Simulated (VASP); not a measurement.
Given:

```
MgS
1.0
    0.00000     2.59205     2.59205
    2.61163    -0.01959     2.61163
    2.61163     2.61163    -0.01959
Mg S
1 1
Direct
  0.00000   0.00000   0.00000
  0.50000   0.50000   0.50000
```

All values below come from PBE GGA, VASP's PBE PAW potentials (set 64) (plane waves; VASP). Settings: 480 eV cut-off, 8×8×8 Γ-centred mesh, Gaussian smearing of 0.050 eV, potentials Mg S.

Task: What does the run give for the energy per atom (σ→0)?

Result: 
The energy per atom (σ→0) is -4.251 eV/atom.

The absolute energy has meaning only against runs of the same code, potentials and settings.

The compound is MgS in the rock salt structure. This cell was strained or had an atom moved on purpose.
